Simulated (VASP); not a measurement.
Computed with r2SCAN meta-GGA, VASP's PBE PAW potentials (set 64) (plane waves; VASP).

The input files of a VASP run:

**INCAR**
```
SYSTEM = ScAl
PREC = Accurate
ENCUT = 400
EDIFF = 1E-6
NELM = 100
ALGO = Normal
LREAL = .FALSE.
LASPH = .TRUE.
ISMEAR = 1
SIGMA = 0.1
METAGGA = R2SCAN
LMIXTAU = .TRUE.
LMAXMIX = 4
LWAVE = .FALSE.
LCHARG = .FALSE.
IBRION = 2
ISIF = 3
NSW = 60
EDIFFG = -0.01
```

### KPOINTS
```
Automatic mesh
0
Gamma
9 9 9
0 0 0
```

**POSCAR**
```
ScAl
1
   -0.0000000000     3.2286723584     3.2286723584
    3.2286723584    -0.0000000000     3.2286723584
    3.2286723584     3.2286723584    -0.0000000000
Sc Al
1 1
Direct
  0.0000000000   0.0000000000   0.0000000000
  0.2500000000   0.2500000000   0.2500000000
```

POTCAR, in this order: Sc_sv Al (PBE.64 set). Program: vasp_std.

Output

### OSZICAR
```
       N       E                     dE             d eps       ncg     rms          rms(c)
DAV:   1     0.658154083842E+02    0.65815E+02   -0.54918E+03   802   0.928E+02
DAV:   2    -0.171216039366E+02   -0.82937E+02   -0.81651E+02   781   0.343E+02
DAV:   3    -0.197083859661E+02   -0.25868E+01   -0.25039E+01  1286   0.581E+01
DAV:   4    -0.197778264827E+02   -0.69441E-01   -0.68453E-01  1243   0.695E+00
DAV:   5    -0.197788022977E+02   -0.97582E-03   -0.97201E-03   981   0.786E-01    0.687E+00
DAV:   6    -0.158446536591E+02    0.39341E+01   -0.71900E+00  1277   0.393E+01    0.240E+00
DAV:   7    -0.158307597200E+02    0.13894E-01   -0.62452E-01  1027   0.805E+00    0.134E+00
DAV:   8    -0.157682435578E+02    0.62516E-01   -0.82678E-01   992   0.712E+00    0.719E-01
DAV:   9    -0.156439343145E+02    0.12431E+00   -0.21133E-01   848   0.592E+00    0.366E-01
DAV:  10    -0.157658675756E+02   -0.12193E+00   -0.18547E-01  1087   0.424E+00    0.281E-01
DAV:  11    -0.157749024329E+02   -0.90349E-02   -0.12165E-02  1047   0.113E+00    0.206E-01
DAV:  12    -0.157685602022E+02    0.63422E-02   -0.13310E-02  1115   0.119E+00    0.479E-02
DAV:  13    -0.157793642836E+02   -0.10804E-01   -0.78720E-03   785   0.659E-01    0.472E-02
DAV:  14    -0.157843280702E+02   -0.49638E-02   -0.43730E-03   857   0.449E-01    0.238E-02
DAV:  15    -0.157850216253E+02   -0.69356E-03   -0.48322E-04   963   0.194E-01    0.230E-02
DAV:  16    -0.157847220554E+02    0.29957E-03   -0.10990E-03   806   0.289E-01    0.176E-02
DAV:  17    -0.157851662876E+02   -0.44423E-03   -0.51991E-04   794   0.204E-01    0.145E-02
DAV:  18    -0.157852033248E+02   -0.37037E-04   -0.13661E-04   991   0.143E-01    0.134E-02
DAV:  19    -0.157852171958E+02   -0.13871E-04   -0.35646E-05   873   0.499E-02    0.524E-03
DAV:  20    -0.157852177961E+02   -0.60028E-06   -0.27410E-06  1066   0.184E-02
   1 F= -.15785218E+02 E0= -.15785494E+02  d E =-.157852E+02
       N       E                     dE             d eps       ncg     rms          rms(c)
DAV:   1    -0.157863949091E+02   -0.11777E-02   -0.27669E-02  1140   0.270E+00    0.226E-01
DAV:   2    -0.157852815801E+02    0.11133E-02   -0.61791E-03  1279   0.108E+00    0.483E-02
DAV:   3    -0.157852563068E+02    0.25273E-04   -0.12395E-04  1301   0.959E-02    0.277E-02
DAV:   4    -0.157852261452E+02    0.30162E-04   -0.94866E-05   845   0.728E-02    0.697E-03
DAV:   5    -0.157852268191E+02   -0.67391E-06   -0.74740E-05   800   0.779E-02    0.391E-03
DAV:   6    -0.157852415210E+02   -0.14702E-04   -0.77607E-06   845   0.216E-02    0.247E-03
DAV:   7    -0.157852439027E+02   -0.23816E-05   -0.46457E-06   830   0.198E-02    0.723E-04
DAV:   8    -0.157852434734E+02    0.42927E-06   -0.38135E-07   418   0.694E-03
   2 F= -.15785243E+02 E0= -.15785515E+02  d E =-.256773E-04
```

**OUTCAR**
```
------------------------ aborting loop because EDIFF is reached ----------------------------------------
  FORCE on cell =-STRESS in cart. coord.  units (eV):
  Direction    XX          YY          ZZ          XY          YZ          ZX
  --------------------------------------------------------------------------------------
  Total        0.0084385      0.0084385      0.0084385      0.0000000      0.0000000     -0.0000000
  in kB        0.2014169      0.2014169      0.2014169      0.0000000      0.0000000     -0.0000000
  external PRESSURE =       0.2014169 kB  Pullay stress =       0.0000000 kB
  volume of cell :       67.12
      direct lattice vectors                 reciprocal lattice vectors
     0.000000000  3.225644948  3.225644948    -0.155007761  0.155007761  0.155007761
     3.225644948  0.000000000  3.225644948     0.155007761 -0.155007761  0.155007761
     3.225644948  3.225644948  0.000000000     0.155007761  0.155007761 -0.155007761
 POSITION                                       TOTAL-FORCE (eV/Angst)
 -----------------------------------------------------------------------------------
      0.00000      0.00000      0.00000        -0.000000      0.000000      0.000000
      1.61282      1.61282      1.61282         0.000000     -0.000000     -0.000000
 -----------------------------------------------------------------------------------
    total drift:                                0.000004      0.000004      0.000004
  FREE ENERGIE OF THE ION-ELECTRON SYSTEM (eV)
  ---------------------------------------------------
  free  energy   TOTEN  =       -15.7852434734 eV

  energy  without entropy=      -15.7860577440  energy(sigma->0) =      -15.78551490

 reached required accuracy - stopping structural energy minimisation
```
(Selected blocks of OUTCAR.)

File CONTCAR:
```
ScAl
   1.00000000000000
     0.0000000000000000    3.2256449482722274    3.2256449482722274
     3.2256449482722274    0.0000000000000000    3.2256449482722274
     3.2256449482722274    3.2256449482722274    0.0000000000000000
  Sc              Al
     1     1
Direct
     0.0000000000000000    0.0000000000000000    0.0000000000000000
     0.2500000000000000    0.2500000000000000    0.2500000000000000
```

**OUTCAR**
```
 val. band max:        1.8349958240   @ k =   0.3333   0.2222   0.0000

 cond. band min:       1.8506049791   @ k =   0.3333   0.1111   0.0000


 Fermi energy:         1.8359883203

 k-point     1 :       0.0000    0.0000    0.0000
  band No.  band energies     occupation
      1     -50.2934      2.00000
      2     -27.9565      2.00000
      3     -27.9565      2.00000
      4     -27.9563      2.00000
      5      -4.4871      2.00000
      6       1.6592      2.03140
      7       1.6592      2.03143
      8       1.6592      2.03143
      9       3.4548     -0.00000
     10       3.4549     -0.00000
     11       7.5617      0.00000

 k-point     2 :       0.1111    0.0000    0.0000
  band No.  band energies     occupation
      1     -50.2933      2.00000
      2     -27.9579      2.00000
      3     -27.9567      2.00000
      4     -27.9566      2.00000
      5      -4.3633      2.00000
      6       1.4855      2.00001
      7       1.6986      2.06538
      8       1.6986      2.06540
      9       3.4245     -0.00000
     10       3.4245     -0.00000
     11       6.6123      0.00000

 k-point     3 :       0.2222    0.0000    0.0000
  band No.  band energies     occupation
      1     -50.2930      2.00000
      2     -27.9615      2.00000
      3     -27.9573      2.00000
      4     -27.9571      2.00000
      5      -4.0109      2.00000
      6       1.0268      2.00000
      7       1.7862      1.73817
      8       1.7862      1.73780
      9       3.3960     -0.00000
     10       3.3960     -0.00000
     11       5.2488      0.00000

 k-point     4 :       0.3333    0.0000    0.0000
  band No.  band energies     occupation
      1     -50.2929      2.00000
      2     -27.9656      2.00000
      3     -27.9579      2.00000
      4     -27.9578      2.00000
      5      -3.5038      2.00000
      6       0.4112      2.00000
      7       1.8537      0.70578
      8       1.8537      0.70522
      9       3.4753     -0.00000
...
```

The structure was generated: ScAl was put into the zinc blende type (F-43m), which need not be its known phase. This run relaxes it without spin polarisation. Flat, partly filled bands lie at the Fermi level, so a magnetic state could be lower in energy and wasn't tried. The result is a metal: the "val. band max" and "cond. band min" lines give the mesh levels next to the Fermi energy, not the edges of a gap. Symmetry was kept, so distortions that lower it aren't found. The start is the result of an earlier pass.
